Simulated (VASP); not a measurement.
These are r2SCAN meta-GGA, VASP's PBE PAW potentials (set 64) (plane waves; VASP) values and carry that method's errors.

VASP ran on this input.

**INCAR**
```
SYSTEM=Pb(110) slab
PREC=Normal; ENCUT=400; LREAL=.False.
LASPH=.True.
EDIFF=1E-5; NELM=100; NELMIN=4
ALGO=Normal; LMAXMIX=4; LMIXTAU=.True.
ISMEAR=1; SIGMA=0.1
METAGGA=R2SCAN
IBRION=2; NSW=120; ISIF=2
EDIFFG=-0.03
LWAVE=.True.; LCHARG=.False.
DIPOL=0.5 0.5 0.5
LDIPOL=.True.; IDIPOL=3
```

**POSCAR**
```
Pb(110) slab
1.0
  3.5283122991   0.0000000000   0.0000000000
  0.0000000000   4.9897864882   0.0000000000
  0.0000000000   0.0000000000  25.7055010050
Pb
6
direct
  0.0000000000   0.0000000000   0.3282079150
  0.5000000000   0.5000000000   0.3964187617
  0.0000000000   0.0000000000   0.4655652893
  0.5000000000   0.5000000000   0.5344347107
  0.0000000000   0.0000000000   0.6035812383
  0.5000000000   0.5000000000   0.6717920850
```

### KPOINTS
```
Automatic mesh
0
Gamma
8 6 1
0 0 0
```

POTCAR, in this order: Pb_d (PBE.64 set). Program: vasp_std.

The resulting files:

### OUTCAR
```
 ion  position               nearest neighbor table
   1  0.000  0.000  0.328-   2 3.52   2 3.52   2 3.52   2 3.52   3 3.53
   2  0.500  0.500  0.396-   1 3.52   1 3.52   1 3.52   1 3.52   3 3.53   3 3.53   3 3.53   3 3.53
                             4 3.55
   3  0.000  0.000  0.466-   1 3.53   4 3.53   4 3.53   4 3.53   4 3.53   2 3.53   2 3.53   2 3.53
                             2 3.53   5 3.55
   4  0.500  0.500  0.534-   6 3.53   3 3.53   3 3.53   3 3.53   3 3.53   5 3.53   5 3.53   5 3.53
                             5 3.53   2 3.55
   5  0.000  0.000  0.604-   6 3.52   6 3.52   6 3.52   6 3.52   4 3.53   4 3.53   4 3.53   4 3.53
                             3 3.55
   6  0.500  0.500  0.672-   5 3.52   5 3.52   5 3.52   5 3.52   4 3.53
  LATTYP: Found a simple orthorhombic cell.
 ALAT       =     3.5283122991
 B/A-ratio  =     1.4142133874
 C/A-ratio  =     7.2854948275
 Subroutine PRICEL returns:
 Original cell was already a primitive cell.
 Subroutine GETGRP returns: Found  8 space group operations
The static configuration has the point symmetry C_2v.
 The point group associated with its full space group is D_2h.
The dynamic configuration has the point symmetry C_2v.
 Subroutine INISYM returns: Found  8 space group operations
 Subroutine IBZKPT returns following result:
 Found     20 irreducible k-points:

 Following reciprocal coordinates:
            Coordinates               Weight
  0.000000  0.000000  0.000000      1.000000
  0.125000  0.000000  0.000000      2.000000
  0.250000  0.000000  0.000000      2.000000
  0.375000  0.000000  0.000000      2.000000
  0.500000  0.000000  0.000000      1.000000
  0.000000  0.166667  0.000000      2.000000
  0.125000  0.166667  0.000000      4.000000
  0.250000  0.166667  0.000000      4.000000
  0.375000  0.166667  0.000000      4.000000
  0.500000  0.166667  0.000000      2.000000
  0.000000  0.333333  0.000000      2.000000
  0.125000  0.333333  0.000000      4.000000
  0.250000  0.333333  0.000000      4.000000
  0.375000  0.333333  0.000000      4.000000
  0.500000  0.333333  0.000000      2.000000
  0.000000  0.500000  0.000000      1.000000
  0.125000  0.500000  0.000000      2.000000
  0.250000  0.500000  0.000000      2.000000
  0.375000  0.500000  0.000000      2.000000
  0.500000  0.500000  0.000000      1.000000
   k-points           NKPTS =     20   k-points in BZ     NKDIM =     20   number of bands    NBANDS=     50
   number of dos      NEDOS =    301   number of ions     NIONS =      6
   total plane-waves  NPLWV =  54432
   dimension x,y,z NGX =    18 NGY =   24 NGZ =  126
   dimension x,y,z NGXF=    36 NGYF=   48 NGZF=  252
   ions per type =               6
   PREC   = normal    normal or accurate (medium, high low for compatibility)
   ISTART =      0    job   : 0-new  1-cont  2-samecut
   ICHARG =      2    charge: 1-file 2-atom 10-const
   ISPIN  =      1    spin polarized calculation?
   LNONCOLLINEAR =      F non collinear calculations
   LSORBIT =      F    spin-orbit coupling
   INIWAV =      1    electr: 0-lowe 1-rand  2-diag
   ENCUT  =  400.0 eV  29.40 Ry    5.42 a.u.   5.75  8.14 41.92*2*pi/ulx,y,z
   NELM   =    100;   NELMIN=  4; NELMDL= -5     # of ELM steps
   EDIFF  = 0.1E-04   stopping-criterion for ELM
   LREAL  =      F    real-space projection
   NLSPLINE    = F    spline interpolate recip. space projectors
   LMAXMIX     =    4 max onsite mixed and CHGCAR
   VOSKOWN=      0    Vosko Wilk Nusair interpolation
   EDIFFG = -.3E-01   stopping-criterion for IOM
   NSW    =    120    number of steps for IOM
   NBLOCK =      1;   KBLOCK =    120    inner block; outer block
   IBRION =      2    ionic relax: 0-MD 1-quasi-New 2-CG
   NFREE  =      1    steps in history (QN), initial steepest desc. (CG)
   ISIF   =      2    stress and relaxation
   ISYM   =      2    0-nonsym 1-usesym 2-fastsym
   TEIN   =    0.0    initial temperature
...
```

### OSZICAR
```
...
       N       E                     dE             d eps       ncg     rms          rms(c)
DAV:   1    -0.336416112018E+03    0.45486E+00   -0.79727E+01  2182   0.391E+01    0.941E-01
DAV:   2    -0.336974916974E+03   -0.55880E+00   -0.37413E+00  2736   0.146E+01    0.439E-01
DAV:   3    -0.336899926766E+03    0.74990E-01   -0.13024E-01  2534   0.444E+00    0.303E-01
DAV:   4    -0.336899428223E+03    0.49854E-03   -0.15596E-02  2452   0.103E+00    0.241E-01
DAV:   5    -0.336888839773E+03    0.10588E-01   -0.64813E-03  2484   0.635E-01    0.161E-01
DAV:   6    -0.336877039363E+03    0.11800E-01   -0.12795E-02  2392   0.659E-01    0.710E-02
DAV:   7    -0.336880128361E+03   -0.30890E-02   -0.88363E-04  2600   0.306E-01    0.668E-02
DAV:   8    -0.336878224196E+03    0.19042E-02   -0.49366E-03  2200   0.416E-01    0.285E-02
DAV:   9    -0.336879041244E+03   -0.81705E-03   -0.18932E-03  2392   0.252E-01    0.123E-02
DAV:  10    -0.336879245401E+03   -0.20416E-03   -0.82703E-05  1732   0.709E-02    0.101E-02
DAV:  11    -0.336879128952E+03    0.11645E-03   -0.40761E-04  2000   0.146E-01    0.775E-03
DAV:  12    -0.336879176073E+03   -0.47121E-04   -0.15326E-04  1976   0.815E-02    0.562E-03
DAV:  13    -0.336879337808E+03   -0.16174E-03   -0.12369E-04  1976   0.897E-02    0.380E-03
DAV:  14    -0.336879377327E+03   -0.39519E-04   -0.93252E-05  1972   0.720E-02    0.246E-03
DAV:  15    -0.336879278254E+03    0.99073E-04   -0.31154E-05  1652   0.474E-02    0.270E-03
DAV:  16    -0.336879413285E+03   -0.13503E-03   -0.34587E-05  1596   0.459E-02    0.199E-03
DAV:  17    -0.336879401740E+03    0.11544E-04   -0.17663E-05  1422   0.265E-02    0.108E-03
DAV:  18    -0.336879400397E+03    0.13436E-05   -0.50775E-06  1404   0.216E-02
  14 F= -.33687940E+03 E0= -.33687952E+03  d E =-.168938E-01
       N       E                     dE             d eps       ncg     rms          rms(c)
DAV:   1    -0.336870212576E+03    0.91892E-02   -0.19249E+00  2164   0.567E+00    0.129E-01
DAV:   2    -0.336873404739E+03   -0.31922E-02   -0.50291E-02  2644   0.190E+00    0.684E-02
DAV:   3    -0.336877510579E+03   -0.41058E-02   -0.23051E-03  2422   0.395E-01    0.405E-02
DAV:   4    -0.336877857406E+03   -0.34683E-03   -0.17083E-04  2646   0.153E-01    0.273E-02
DAV:   5    -0.336879075669E+03   -0.12183E-02   -0.46347E-04  2472   0.170E-01    0.127E-02
DAV:   6    -0.336879306937E+03   -0.23127E-03   -0.62331E-05  1978   0.640E-02    0.708E-03
DAV:   7    -0.336879273666E+03    0.33271E-04   -0.63987E-06  1404   0.282E-02    0.735E-03
DAV:   8    -0.336879449906E+03   -0.17624E-03   -0.53788E-05  1778   0.833E-02    0.196E-03
DAV:   9    -0.336879399667E+03    0.50240E-04   -0.82885E-05  1984   0.722E-02    0.179E-03
DAV:  10    -0.336879416289E+03   -0.16622E-04   -0.27755E-06  1368   0.187E-02    0.148E-03
DAV:  11    -0.336879427250E+03   -0.10961E-04   -0.67425E-06  1262   0.264E-02    0.127E-03
DAV:  12    -0.336879529244E+03   -0.10199E-03   -0.11491E-05  1354   0.342E-02    0.518E-04
DAV:  13    -0.336879535618E+03   -0.63733E-05   -0.31384E-06  1198   0.199E-02
  15 F= -.33687954E+03 E0= -.33687956E+03  d E =-.170291E-01
       N       E                     dE             d eps       ncg     rms          rms(c)
DAV:   1    -0.336852049147E+03    0.27480E-01   -0.59616E+00  2180   0.995E+00    0.256E-01
DAV:   2    -0.336858242729E+03   -0.61936E-02   -0.21078E-01  2640   0.406E+00    0.141E-01
DAV:   3    -0.336876572583E+03   -0.18330E-01   -0.11594E-02  2440   0.109E+00    0.873E-02
DAV:   4    -0.336877390619E+03   -0.81804E-03   -0.31084E-03  2480   0.423E-01    0.601E-02
DAV:   5    -0.336879980200E+03   -0.25896E-02   -0.20697E-03  2476   0.327E-01    0.345E-02
DAV:   6    -0.336881250035E+03   -0.12698E-02   -0.76801E-04  2188   0.200E-01    0.227E-02
DAV:   7    -0.336881673929E+03   -0.42389E-03   -0.13087E-04  1764   0.796E-02    0.209E-02
DAV:   8    -0.336882097881E+03   -0.42395E-03   -0.73805E-04  2480   0.187E-01    0.128E-02
DAV:   9    -0.336882788962E+03   -0.69108E-03   -0.31940E-04  2008   0.106E-01    0.844E-03
DAV:  10    -0.336883202020E+03   -0.41306E-03   -0.23292E-04  1988   0.102E-01    0.682E-03
DAV:  11    -0.336883410530E+03   -0.20851E-03   -0.18809E-04  1736   0.922E-02    0.328E-03
DAV:  12    -0.336883485630E+03   -0.75099E-04   -0.73815E-05  1524   0.568E-02    0.133E-03
DAV:  13    -0.336883530992E+03   -0.45362E-04   -0.20232E-05  1448   0.347E-02    0.175E-03
DAV:  14    -0.336883491036E+03    0.39956E-04   -0.12532E-05  1316   0.282E-02    0.930E-04
DAV:  15    -0.336883543690E+03   -0.52653E-04   -0.18767E-05  1336   0.361E-02    0.117E-03
DAV:  16    -0.336883538253E+03    0.54364E-05   -0.35673E-06  1234   0.219E-02
  16 F= -.33688354E+03 E0= -.33688355E+03  d E =-.400264E-02
       N       E                     dE             d eps       ncg     rms          rms(c)
DAV:   1    -0.336805837885E+03    0.77706E-01   -0.13604E+01  2172   0.152E+01    0.416E-01
DAV:   2    -0.336862205982E+03   -0.56368E-01   -0.56715E-01  2640   0.641E+00    0.218E-01
DAV:   3    -0.336880268497E+03   -0.18063E-01   -0.24148E-02  2504   0.167E+00    0.138E-01
DAV:   4    -0.336878336000E+03    0.19325E-02   -0.51942E-03  2484   0.577E-01    0.973E-02
DAV:   5    -0.336881339447E+03   -0.30034E-02   -0.42468E-03  2472   0.505E-01    0.552E-02
DAV:   6    -0.336882622798E+03   -0.12834E-02   -0.11938E-03  2012   0.251E-01    0.375E-02
DAV:   7    -0.336882880372E+03   -0.25757E-03   -0.10936E-04  1792   0.778E-02    0.367E-02
DAV:   8    -0.336883774439E+03   -0.89407E-03   -0.14473E-03  2480   0.285E-01    0.211E-02
DAV:   9    -0.336884650198E+03   -0.87576E-03   -0.76865E-04  2008   0.171E-01    0.138E-02
DAV:  10    -0.336885138496E+03   -0.48830E-03   -0.19596E-04  1876   0.990E-02    0.120E-02
DAV:  11    -0.336885488756E+03   -0.35026E-03   -0.45379E-04  2240   0.142E-01    0.538E-03
DAV:  12    -0.336885742256E+03   -0.25350E-03   -0.69736E-05  1590   0.575E-02    0.318E-03
DAV:  13    -0.336885649676E+03    0.92580E-04   -0.97227E-05  1576   0.781E-02    0.243E-03
DAV:  14    -0.336885619237E+03    0.30438E-04   -0.26800E-05  1364   0.595E-02    0.344E-03
DAV:  15    -0.336885608150E+03    0.11087E-04   -0.37230E-05  1368   0.456E-02    0.238E-03
DAV:  16    -0.336885642921E+03   -0.34771E-04   -0.16039E-05  1332   0.330E-02    0.920E-04
DAV:  17    -0.336885607558E+03    0.35363E-04   -0.69467E-06  1254   0.268E-02    0.735E-04
DAV:  18    -0.336885635155E+03   -0.27597E-04   -0.98188E-06  1286   0.273E-02    0.659E-04
DAV:  19    -0.336885631828E+03    0.33275E-05   -0.63987E-06  1262   0.235E-02
  17 F= -.33688563E+03 E0= -.33688558E+03  d E =-.609621E-02
       N       E                     dE             d eps       ncg     rms          rms(c)
DAV:   1    -0.336870990905E+03    0.14644E-01   -0.32943E+00  2176   0.749E+00    0.155E-01
DAV:   2    -0.336883477476E+03   -0.12487E-01   -0.93564E-02  2640   0.242E+00    0.911E-02
DAV:   3    -0.336885173316E+03   -0.16958E-02   -0.10681E-02  2480   0.758E-01    0.584E-02
DAV:   4    -0.336883700549E+03    0.14728E-02   -0.27217E-03  2104   0.334E-01    0.363E-02
DAV:   5    -0.336884515990E+03   -0.81544E-03   -0.83164E-04  2004   0.163E-01    0.250E-02
DAV:   6    -0.336885105540E+03   -0.58955E-03   -0.13411E-03  2000   0.223E-01    0.175E-02
DAV:   7    -0.336885534715E+03   -0.42918E-03   -0.64918E-04  2016   0.180E-01    0.864E-03
DAV:   8    -0.336885956430E+03   -0.42171E-03   -0.44813E-04  2000   0.130E-01    0.624E-03
DAV:   9    -0.336886341548E+03   -0.38512E-03   -0.10024E-04  1852   0.730E-02    0.527E-03
DAV:  10    -0.336886193401E+03    0.14815E-03   -0.26716E-04  2024   0.126E-01    0.371E-03
DAV:  11    -0.336886237117E+03   -0.43716E-04   -0.10667E-04  1792   0.757E-02    0.233E-03
DAV:  12    -0.336886299350E+03   -0.62233E-04   -0.21951E-05  1372   0.399E-02    0.163E-03
DAV:  13    -0.336886415449E+03   -0.11610E-03   -0.28046E-05  1536   0.439E-02    0.688E-04
DAV:  14    -0.336886419820E+03   -0.43707E-05   -0.92685E-06  1282   0.288E-02
  18 F= -.33688642E+03 E0= -.33688653E+03  d E =-.787992E-03
```

**OUTCAR**
```
------------------------ aborting loop because EDIFF is reached ----------------------------------------
  FORCE on cell =-STRESS in cart. coord.  units (eV):
  Direction    XX          YY          ZZ          XY          YZ          ZX
  --------------------------------------------------------------------------------------
  Total       -0.7643756     -0.2025723      0.1248042      0.0000000      0.0000000      0.0000000
  in kB       -2.7060905     -0.7171594      0.4418397      0.0000000      0.0000000      0.0000000
  external PRESSURE =      -0.9938034 kB  Pullay stress =       0.0000000 kB
  volume of cell :      452.56
      direct lattice vectors                 reciprocal lattice vectors
     3.528312299  0.000000000  0.000000000     0.283421623  0.000000000  0.000000000
     0.000000000  4.989786488  0.000000000     0.000000000  0.200409377  0.000000000
     0.000000000  0.000000000 25.705501005     0.000000000  0.000000000  0.038902179
 POSITION                                       TOTAL-FORCE (eV/Angst)
 -----------------------------------------------------------------------------------
      0.00000      0.00000      8.73613         0.000000      0.000000     -0.021486
      1.76416      2.49489     10.07553         0.000000      0.000000      0.004549
      0.00000      0.00000     12.10595         0.000000      0.000000      0.004685
      1.76416      2.49489     13.59955         0.000000      0.000000     -0.004685
      0.00000      0.00000     15.62998         0.000000      0.000000     -0.004549
      1.76416      2.49489     16.96937         0.000000      0.000000      0.021486
 -----------------------------------------------------------------------------------
    total drift:                                0.000000      0.000000     -0.000000
  FREE ENERGIE OF THE ION-ELECTRON SYSTEM (eV)
  ---------------------------------------------------
  free  energy   TOTEN  =      -336.8864198200 eV

  energy  without entropy=     -336.8867590503  energy(sigma->0) =     -336.88653290

 reached required accuracy - stopping structural energy minimisation
```
(Selected blocks of OUTCAR.)

**CONTCAR**
```
Pb(110) slab
   1.00000000000000
     3.5283122991000000    0.0000000000000000    0.0000000000000000
     0.0000000000000000    4.9897864882000000    0.0000000000000000
     0.0000000000000000    0.0000000000000000   25.7055010049999986
  Pb
     6
Direct
     0.0000000000000000    0.0000000000000000    0.3398545570278675
     0.5000000000000000    0.5000000000000000    0.3919599108072279
     0.0000000000000000    0.0000000000000000    0.4709479039919338
     0.5000000000000000    0.5000000000000000    0.5290520960080665
     0.0000000000000000    0.0000000000000000    0.6080400891927722
     0.5000000000000000    0.5000000000000000    0.6601454429721326
```

The cell is a thin slab with vacuum, built from Pb (fcc): (110) face.
